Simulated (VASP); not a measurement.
Calculation: MS2 meta-GGA, VASP's PBE PAW potentials (set 64) (plane waves; VASP 6.6.1).

The input files of a VASP run:

POSCAR:
```
NbC
1.0
  0.0000000000   2.2766612662   2.2766612662
  2.2766612662   0.0000000000   2.2766612662
  2.2766612662   2.2766612662   0.0000000000
Nb C
1 1
Direct
  0.0000000000   0.0000000000   0.0000000000
  0.5000000000   0.5000000000   0.5000000000
```

KPOINTS:
```
Automatic mesh
0
Gamma
14 14 14
0 0 0
```

**INCAR**
```
! general
SYSTEM  = NbC
PREC    = Accurate
ENCUT   = 520
LREAL   = .False.
LASPH   = .True.

! electronic loop
EDIFF   = 1E-7
NELM    = 100
ALGO    = Normal
LMAXMIX = 4
LMIXTAU = .True.

! smearing
ISMEAR  = 1
SIGMA   = 0.1

! functional
METAGGA = MS2

! ions
ISIF    = 2

! output
LWAVE   = .False.
LCHARG  = .False.
```

POTCAR, in this order: Nb_sv C (PBE.64 set). Program: vasp_std.

The run wrote:

OUTCAR:
```
 ion  position               nearest neighbor table
   1  0.000  0.000  0.000-   2 2.28   2 2.28   2 2.28   2 2.28   2 2.28   2 2.28
   2  0.500  0.500  0.500-   1 2.28   1 2.28   1 2.28   1 2.28   1 2.28   1 2.28
  LATTYP: Found a face centered cubic cell.
 ALAT       =     4.5533225324
 Subroutine PRICEL returns:
 Original cell was already a primitive cell.
 Subroutine GETGRP returns: Found 48 space group operations
The static configuration has the point symmetry O_h .
The dynamic configuration has the point symmetry O_h .
 Subroutine INISYM returns: Found 48 space group operations
 Subroutine IBZKPT returns following result:
 Found    104 irreducible k-points:

 Following reciprocal coordinates:
            Coordinates               Weight
  0.000000  0.000000  0.000000      1.000000
  0.071429  0.000000  0.000000      8.000000
  0.142857  0.000000  0.000000      8.000000
  0.214286  0.000000  0.000000      8.000000
  0.285714  0.000000  0.000000      8.000000
  0.357143  0.000000  0.000000      8.000000
  0.428571  0.000000  0.000000      8.000000
  0.500000  0.000000  0.000000      4.000000
  0.071429  0.071429  0.000000      6.000000
...
```

File OSZICAR:
```
       N       E                     dE             d eps       ncg     rms          rms(c)
DAV:   1     0.110453329279E+03    0.11045E+03   -0.86053E+03  2496   0.133E+03
DAV:   2    -0.434058312451E+02   -0.15386E+03   -0.14694E+03  2948   0.473E+02
DAV:   3    -0.545153705612E+02   -0.11110E+02   -0.10728E+02  4472   0.916E+01
DAV:   4    -0.551932763871E+02   -0.67791E+00   -0.62540E+00  3488   0.177E+01
DAV:   5    -0.552494574791E+02   -0.56181E-01   -0.55868E-01  3880   0.447E+00    0.286E+01
DAV:   6    -0.185850589023E+02    0.36664E+02   -0.81998E+01  3324   0.760E+01    0.722E+00
DAV:   7    -0.239850644554E+02   -0.54000E+01   -0.21197E+01  3544   0.402E+01    0.896E+00
DAV:   8    -0.268941713824E+02   -0.29091E+01   -0.14294E+00  3256   0.152E+01    0.101E+01
DAV:   9    -0.277450360836E+02   -0.85086E+00   -0.21144E+01  3364   0.245E+01    0.107E+01
DAV:  10    -0.204142366997E+02    0.73308E+01   -0.14286E+01  4804   0.251E+01    0.211E+00
DAV:  11    -0.217689687639E+02   -0.13547E+01   -0.13244E+00  2960   0.177E+01    0.102E+00
DAV:  12    -0.218906178852E+02   -0.12165E+00   -0.35105E-01  4772   0.693E+00    0.388E-01
DAV:  13    -0.218960657294E+02   -0.54478E-02   -0.20001E-02  3724   0.197E+00    0.237E-01
DAV:  14    -0.219128810865E+02   -0.16815E-01   -0.30586E-02  3716   0.238E+00    0.259E-01
DAV:  15    -0.219122479667E+02    0.63312E-03   -0.25615E-03  3372   0.787E-01    0.188E-01
DAV:  16    -0.219123086517E+02   -0.60685E-04   -0.20692E-03  3932   0.323E-01    0.978E-02
DAV:  17    -0.219123568882E+02   -0.48236E-04   -0.21512E-04  3460   0.156E-01    0.918E-02
DAV:  18    -0.219123510897E+02    0.57984E-05   -0.13055E-04  3536   0.104E-01    0.666E-02
DAV:  19    -0.219123528206E+02   -0.17309E-05   -0.13012E-04  4320   0.962E-02    0.303E-02
DAV:  20    -0.219123505379E+02    0.22827E-05   -0.76557E-06  3232   0.394E-02    0.245E-02
DAV:  21    -0.219123520826E+02   -0.15447E-05   -0.45345E-06  4024   0.258E-02    0.174E-02
DAV:  22    -0.219123505593E+02    0.15233E-05   -0.26126E-06  3960   0.178E-02    0.758E-03
DAV:  23    -0.219123508718E+02   -0.31248E-06   -0.14334E-06  3716   0.126E-02    0.173E-03
DAV:  24    -0.219123511413E+02   -0.26948E-06   -0.97930E-08  1868   0.451E-03    0.190E-03
DAV:  25    -0.219123514969E+02   -0.35561E-06   -0.94648E-08  1580   0.414E-03    0.113E-03
DAV:  26    -0.219123515014E+02   -0.44602E-08   -0.26283E-08  1428   0.211E-03
   1 F= -.21912352E+02 E0= -.21912051E+02  d E =-.902659E-03
```

OUTCAR:
```
------------------------ aborting loop because EDIFF is reached ----------------------------------------
  FORCE on cell =-STRESS in cart. coord.  units (eV):
  Direction    XX          YY          ZZ          XY          YZ          ZX
  --------------------------------------------------------------------------------------
  Total       -2.3906047     -2.3906047     -2.3906047      0.0000000      0.0000000      0.0000000
  in kB     -162.2904987   -162.2904987   -162.2904987      0.0000000      0.0000000      0.0000000
  external PRESSURE =    -162.2904987 kB  Pullay stress =       0.0000000 kB
  volume of cell :       23.60
      direct lattice vectors                 reciprocal lattice vectors
     0.000000000  2.276661266  2.276661266    -0.219619847  0.219619847  0.219619847
     2.276661266  0.000000000  2.276661266     0.219619847 -0.219619847  0.219619847
     2.276661266  2.276661266  0.000000000     0.219619847  0.219619847 -0.219619847
 POSITION                                       TOTAL-FORCE (eV/Angst)
 -----------------------------------------------------------------------------------
      0.00000      0.00000      0.00000         0.000000      0.000000      0.000000
      2.27666      2.27666      2.27666         0.000000     -0.000000      0.000000
 -----------------------------------------------------------------------------------
    total drift:                                0.000000     -0.000000     -0.000000
  FREE ENERGIE OF THE ION-ELECTRON SYSTEM (eV)
  ---------------------------------------------------
  free  energy   TOTEN  =       -21.9123515014 eV

  energy  without entropy=      -21.9114488428  energy(sigma->0) =      -21.91205062
```
(Selected blocks of OUTCAR.)

The compound is NbC in the rock salt structure. This cell is one point of a volume scan, at 1.06 of the reference volume. The electron count is odd and the run is not spin-polarised, which forces a metal.
